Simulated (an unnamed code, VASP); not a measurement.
## Ir (Ir(100) film of 5 layers): VASP beside the unnamed code

Wanted: the spread between two codes on one cell, functional and k mesh. The cell is taken from a series of runs on this material, whose earlier steps may have relaxed, scaled, displaced or heated it; both programs get it as it stands.

Calculated with the unnamed code; plane waves, with VASP 6.6.1 beside it; PBE.

## Step 1: The starting structure

The cell holds 5 atoms: 5 Ir. Cell: a = 2.709 Å, b = 2.709 Å, c = 39.160 Å, α = 90.0°, β = 90.0°, γ = 90.0°. It derives from Ir. Vacuum lies along c.

## Step 2: VASP: zone-centre phonons, PBE

Second derivatives magnify differences that forces hide, and they need a tight electronic threshold.

Lines of VASP's logs that name or quote its potential files are left out.

Contents of INCAR:

```
SYSTEM = Ir
PREC = Accurate
ENCUT = 500
EDIFF = 1E-08
NELM = 120
ISMEAR = 1
SIGMA = 0.2
LREAL = .FALSE.
ALGO = Normal
GGA = PE
NBANDS = 28
LASPH = .TRUE.
LORBIT = 11
LWAVE = .FALSE.
LCHARG = .FALSE.
ISIF = 2
IBRION = 8
GGA_COMPAT = .FALSE.
NELMDL = -8
KPAR = 2
```

Contents of POSCAR:

```
Ir
1.0
    2.7086245659      0.0000000000      0.0000000000
    0.0000000000      2.7086245659      0.0000000000
    0.0000000000      0.0000000000     39.1599998640
Ir
5
Direct
    0.0000000000      0.0000000000      0.1411880841
    0.5000000000      0.5000000000      0.1882619493
    0.0000000000      0.0000000000      0.2385086832
    0.5000000000      0.5000000000      0.2887554170
    0.0000000000      0.0000000000      0.3358292822
```

Contents of KPOINTS:

```
Automatic mesh
0
Gamma
6 6 1
0 0 0
```

The projector-augmented-wave data sets are Ir (PBE family, release 64).

Command:

```console
$ mpirun -np 2 vasp_std
```

Numbers of over 12 decimals in the logs are rounded to 6 here.

Log:

```text
[banner, memory and clock lines left out]
running    2 mpi-ranks, on    1 nodes
 distrk:  each k-point on    1 cores,    2 groups
 distr:  one band on    1 cores,    1 groups

 POSCAR found type information on POSCAR Ir
 POSCAR found :  1 types and       5 ions
 LDA part: xc-table for (Slater+PW92), standard interpolation
 POSCAR, INCAR and KPOINTS ok, starting setup
 FFT: planning ... GRIDC
 FFT: planning ... GRID_SOFT
 FFT: planning ... GRID
 WAVECAR not read
 entering main loop
       N       E                     dE             d eps       ncg     rms          rms(c)
DAV:   1     0.412203738659E+03    0.41220E+03   -0.16475E+04   560   0.124E+03
DAV:   2     0.425181038979E+01   -0.40795E+03   -0.37787E+03   620   0.382E+02
DAV:   3    -0.412197666796E+02   -0.45472E+02   -0.41322E+02   740   0.113E+02
DAV:   4    -0.442351683831E+02   -0.30154E+01   -0.27364E+01   772   0.309E+01
DAV:   5    -0.443403394877E+02   -0.10517E+00   -0.10144E+00   832   0.471E+00
DAV:   6    -0.443441035847E+02   -0.37641E-02   -0.37139E-02   788   0.674E-01
DAV:   7    -0.443442120650E+02   -0.10848E-03   -0.11481E-03   876   0.103E-01
DAV:   8    -0.443442092637E+02    0.28013E-05    0.26956E-05   744   0.154E-02    0.307E+01
DAV:   9    -0.429735066416E+02    0.13707E+01   -0.96121E+00   784   0.290E+01    0.182E+01
DAV:  10    -0.689763866120E+02   -0.26003E+02   -0.11710E+02   956   0.118E+02    0.421E+01
DAV:  11    -0.508588395405E+02    0.18118E+02   -0.25175E+01   824   0.375E+01    0.222E+01
DAV:  12    -0.428697553180E+02    0.79891E+01   -0.21637E+01   892   0.520E+01    0.101E+01
DAV:  13    -0.415078461720E+02    0.13619E+01   -0.82086E+00   884   0.225E+01    0.203E+00
DAV:  14    -0.415374281972E+02   -0.29582E-01   -0.50847E-01   704   0.625E+00    0.147E+00
[...]
DAV:  32    -0.415324139252E+02   -0.40298E-06   -0.60416E-09   336   0.867E-04    0.830E-04
DAV:  33    -0.415324141621E+02   -0.23693E-06   -0.79091E-09   388   0.813E-04    0.280E-04
DAV:  34    -0.415324143189E+02   -0.15685E-06   -0.59304E-09   336   0.505E-04    0.878E-05
DAV:  35    -0.415324143533E+02   -0.34346E-07   -0.11444E-09   296   0.428E-04    0.824E-05
DAV:  36    -0.415324143662E+02   -0.12880E-07   -0.28111E-10   292   0.157E-04    0.840E-05
DAV:  37    -0.415324143898E+02   -0.23665E-07   -0.14906E-10   284   0.149E-04    0.435E-05
DAV:  38    -0.415324144090E+02   -0.19177E-07   -0.59991E-11   284   0.601E-05    0.192E-05
DAV:  39    -0.415324144186E+02   -0.95788E-08    0.85981E-12   280   0.486E-05
   1 F= -.41532414E+02 E0= -.41533747E+02  d E =0.399781E-02
 Linear response reoptimize wavefunctions to high precision
DAV:   1    -0.415324144261E+02   -0.74742E-08    0.37843E-11   284   0.334E-05
DAV:   2    -0.415324144262E+02   -0.94587E-10    0.68070E-11   280   0.226E-05
 Linear response DOF=           6
 Linear response progress:
  Degree of freedom:   1/  6
       N       E                     dE             d eps       ncg     rms          rms(c)
RMM:   1    -0.178482018097E+00   -0.17848E+00   -0.15957E-01  1440   0.225E+00
RMM:   2    -0.175024745003E+00    0.34573E-02   -0.56775E-03  1235   0.569E-01    0.129E-01
RMM:   3    -0.174592918900E+00    0.43183E-03   -0.53922E-04  1367   0.130E-01    0.765E-02
RMM:   4    -0.176461167342E+00   -0.18682E-02   -0.13377E-03  1482   0.143E-01    0.428E-01
RMM:   5    -0.174304430020E+00    0.21567E-02   -0.38903E-04  1411   0.950E-02    0.191E-02
[...]
Linear response progress:
  Degree of freedom:   2/  6
       N       E                     dE             d eps       ncg     rms          rms(c)
RMM:   1    -0.257762356346E+00   -0.25776E+00   -0.18549E-01   920   0.236E+00
RMM:   2    -0.250619261598E+00    0.71431E-02   -0.60976E-03   774   0.660E-01    0.283E-01
RMM:   3    -0.270109345721E+00   -0.19490E-01   -0.57603E-03   825   0.404E-01    0.137E+00
RMM:   4    -0.253568518609E+00    0.16541E-01   -0.10297E-03   767   0.187E-01    0.589E-01
RMM:   5    -0.256531354061E+00   -0.29628E-02   -0.45269E-03   893   0.299E-01    0.797E-01
RMM:   6    -0.250844491343E+00    0.56869E-02   -0.29767E-03   907   0.253E-01    0.122E-01
RMM:   7    -0.250830911387E+00    0.13580E-04   -0.31604E-04   703   0.132E-01    0.107E-01
RMM:   8    -0.250731104421E+00    0.99807E-04   -0.78686E-05   725   0.638E-02    0.669E-02
RMM:   9    -0.250701227124E+00    0.29877E-04   -0.25999E-05   740   0.324E-02    0.516E-02
RMM:  10    -0.250615208059E+00    0.86019E-04   -0.20770E-05   904   0.179E-02    0.111E-02
RMM:  11    -0.250595678243E+00    0.19530E-04   -0.21441E-06   785   0.831E-03    0.986E-03
RMM:  12    -0.250593243644E+00    0.24346E-05   -0.10074E-06   881   0.389E-03    0.946E-04
RMM:  13    -0.250596125094E+00   -0.28814E-05   -0.84056E-09   860   0.153E-03    0.407E-04
RMM:  14    -0.250597727824E+00   -0.16027E-05   -0.23845E-07   897   0.591E-04    0.297E-04
RMM:  15    -0.250598603754E+00   -0.87593E-06   -0.74236E-08   829   0.289E-04    0.797E-05
RMM:  16    -0.250600219560E+00   -0.16158E-05    0.25862E-08   875   0.219E-04    0.147E-04
RMM:  17    -0.250601166441E+00   -0.94688E-06   -0.32840E-08   909   0.188E-04    0.715E-05
RMM:  18    -0.250601586065E+00   -0.41962E-06   -0.60384E-08   896   0.109E-04    0.265E-05
RMM:  19    -0.250601639242E+00   -0.53177E-07    0.93560E-09   943   0.681E-05    0.125E-05
[...]
RMM:  11    -0.173939176941E+00    0.17218E-05   -0.92305E-09  1457   0.208E-03    0.129E-03
RMM:  12    -0.173935632514E+00    0.35444E-05   -0.44974E-07  1417   0.987E-04    0.571E-04
RMM:  13    -0.173934534305E+00    0.10982E-05    0.19574E-07  1265   0.533E-04    0.274E-04
RMM:  14    -0.173934157415E+00    0.37689E-06    0.13687E-07  1525   0.205E-04    0.446E-05
RMM:  15    -0.173934188807E+00   -0.31392E-07   -0.87472E-08  1568   0.603E-05    0.549E-05
RMM:  16    -0.173934217387E+00   -0.28580E-07   -0.49418E-08  1553   0.298E-05    0.554E-06
RMM:  17    -0.173934222942E+00   -0.55548E-08   -0.43712E-08  1616   0.145E-05    0.364E-06
 first order change of Fermi-energy   0.10053E-02
 force on displaced ion       2 direction 1 :  -9.507   0.000   0.018
 Linear response progress:
  Degree of freedom:   4/  6
       N       E                     dE             d eps       ncg     rms          rms(c)
RMM:   1    -0.252407713668E+00   -0.25241E+00   -0.10012E-01  1068   0.245E+00
RMM:   2    -0.247353654548E+00    0.50541E-02   -0.69376E-03   749   0.742E-01    0.252E-01
RMM:   3    -0.258656763854E+00   -0.11303E-01   -0.50134E-03   824   0.389E-01    0.105E+00
RMM:   4    -0.249615658004E+00    0.90411E-02   -0.68237E-04   793   0.142E-01    0.523E-01
RMM:   5    -0.250493149250E+00   -0.87749E-03   -0.12013E-03   789   0.177E-01    0.592E-01
RMM:   6    -0.247713919833E+00    0.27792E-02   -0.24180E-03   974   0.266E-01    0.225E-01
RMM:   7    -0.247136563027E+00    0.57736E-03   -0.10900E-03   846   0.200E-01    0.563E-02
RMM:   8    -0.247144934921E+00   -0.83719E-05   -0.11934E-04   766   0.653E-02    0.316E-02
RMM:   9    -0.247158121085E+00   -0.13186E-04   -0.17854E-05   736   0.264E-02    0.320E-02
RMM:  10    -0.247138656320E+00    0.19465E-04   -0.13642E-05   880   0.170E-02    0.910E-03
RMM:  11    -0.247133852078E+00    0.48042E-05   -0.15403E-07   854   0.721E-03    0.598E-03
RMM:  12    -0.247132131407E+00    0.17207E-05    0.68821E-07   887   0.257E-03    0.202E-03
RMM:  13    -0.247132874331E+00   -0.74292E-06   -0.81990E-08   903   0.101E-03    0.520E-04
RMM:  14    -0.247133926119E+00   -0.10518E-05   -0.21745E-08   875   0.497E-04    0.652E-04
RMM:  15    -0.247134307381E+00   -0.38126E-06    0.44347E-08   874   0.289E-04    0.104E-04
RMM:  16    -0.247134217614E+00    0.89767E-07   -0.12035E-07   872   0.260E-04    0.145E-04
RMM:  17    -0.247134068060E+00    0.14955E-06   -0.28912E-08   833   0.252E-04    0.359E-05
RMM:  18    -0.247133965054E+00    0.10301E-06   -0.19935E-08   901   0.951E-05    0.326E-05
RMM:  19    -0.247133908036E+00    0.57018E-07   -0.48328E-08   914   0.593E-05    0.106E-05
RMM:  20    -0.247133922960E+00   -0.14923E-07   -0.32830E-08   928   0.420E-05    0.908E-06
RMM:  21    -0.247133945856E+00   -0.22896E-07   -0.52824E-08   921   0.399E-05    0.312E-06
RMM:  22    -0.247133950372E+00   -0.45168E-08    0.10813E-08   882   0.167E-05    0.176E-06
 first order change of Fermi-energy   0.14914E-01
 force on displaced ion       2 direction 3 :   0.000  -0.000 -17.407
 Linear response progress:
  Degree of freedom:   5/  6
       N       E                     dE             d eps       ncg     rms          rms(c)
RMM:   1    -0.179143763415E+00   -0.17914E+00   -0.14874E-01  1602   0.216E+00
RMM:   2    -0.175672497909E+00    0.34713E-02   -0.50447E-03  1177   0.603E-01    0.128E-01
RMM:   3    -0.175279950949E+00    0.39255E-03   -0.86446E-04  1349   0.149E-01    0.747E-02
RMM:   4    -0.175072903561E+00    0.20705E-03   -0.87811E-04  1295   0.137E-01    0.189E-02
RMM:   5    -0.175071316478E+00    0.15871E-05   -0.35070E-05  1358   0.350E-02    0.196E-02
RMM:   6    -0.175063705865E+00    0.76106E-05   -0.66898E-06  1234   0.148E-02    0.112E-02
RMM:   7    -0.175031038955E+00    0.32667E-04   -0.59868E-06  1246   0.131E-02    0.219E-03
RMM:   8    -0.175023782888E+00    0.72561E-05   -0.82839E-07  1424   0.368E-03    0.104E-03
RMM:   9    -0.175021053639E+00    0.27292E-05   -0.19434E-07  1419   0.969E-04    0.224E-04
RMM:  10    -0.175020354228E+00    0.69941E-06   -0.59206E-08  1259   0.441E-04    0.149E-04
RMM:  11    -0.175019983302E+00    0.37093E-06   -0.25073E-08  1253   0.231E-04    0.596E-05
RMM:  12    -0.175019824977E+00    0.15833E-06   -0.32252E-09  1473   0.845E-05    0.168E-05
RMM:  13    -0.175019816811E+00    0.81668E-08    0.10915E-08  1465   0.273E-05    0.459E-06
 first order change of Fermi-energy   0.45715E-02
 force on displaced ion       3 direction 1 :  -7.476   0.000   0.000
 Linear response progress:
  Degree of freedom:   6/  6
       N       E                     dE             d eps       ncg     rms          rms(c)
RMM:   1    -0.251860989644E+00   -0.25186E+00   -0.96595E-02  1131   0.226E+00
RMM:   2    -0.248139534339E+00    0.37215E-02   -0.90250E-03   723   0.738E-01    0.233E-01
RMM:   3    -0.251622534694E+00   -0.34830E-02   -0.38280E-03   719   0.361E-01    0.478E-01
RMM:   4    -0.255087796396E+00   -0.34653E-02   -0.31853E-03   797   0.288E-01    0.874E-01
RMM:   5    -0.251757880149E+00    0.33299E-02   -0.51917E-04   757   0.135E-01    0.625E-01
RMM:   6    -0.247916064597E+00    0.38418E-02   -0.12805E-03   865   0.161E-01    0.912E-02
RMM:   7    -0.247816650693E+00    0.99414E-04   -0.56859E-05   781   0.510E-02    0.122E-02
RMM:   8    -0.247801442925E+00    0.15208E-04   -0.15266E-05   784   0.191E-02    0.129E-02
RMM:   9    -0.247793529327E+00    0.79136E-05   -0.37281E-06   844   0.943E-03    0.106E-02
RMM:  10    -0.247789188074E+00    0.43413E-05   -0.10047E-06   774   0.577E-03    0.241E-03
RMM:  11    -0.247786725838E+00    0.24622E-05   -0.37921E-07   855   0.229E-03    0.114E-03
RMM:  12    -0.247785725445E+00    0.10004E-05   -0.75429E-08   859   0.894E-04    0.533E-04
RMM:  13    -0.247786082475E+00   -0.35703E-06    0.10519E-07   827   0.386E-04    0.147E-04
RMM:  14    -0.247786229716E+00   -0.14724E-06   -0.21535E-07   799   0.194E-04    0.713E-05
RMM:  15    -0.247786382576E+00   -0.15286E-06   -0.17294E-07   881   0.116E-04    0.565E-05
RMM:  16    -0.247786414496E+00   -0.31920E-07   -0.20292E-08   806   0.860E-05    0.572E-05
RMM:  17    -0.247786442194E+00   -0.27698E-07   -0.13075E-09   947   0.882E-05    0.268E-05
RMM:  18    -0.247786401351E+00    0.40843E-07   -0.31882E-08   833   0.634E-05    0.130E-05
RMM:  19    -0.247786391636E+00    0.97153E-08    0.76556E-08   886   0.294E-05    0.940E-06
 first order change of Fermi-energy   0.30307E-03
 force on displaced ion       3 direction 3 :   0.000  -0.000 -13.794
 Linear response finished
```

(Continued in part 2 of 3.)

[Lines on the potential files, build, host, timing and source positions are cut from VASP's logs without a mark.]

[Logs are printed without paths, hosts, clocks, repeated set-up lines and the standing remarks that a program may print on its own settings, such as how far it seeks lower states.]

[Hosts, paths, dates, database ids (printed as entryN), source tags and the programs' standing remarks are cut or masked in the printed files.]

[VASP runs that did not converge can be left out without a line of their own.]
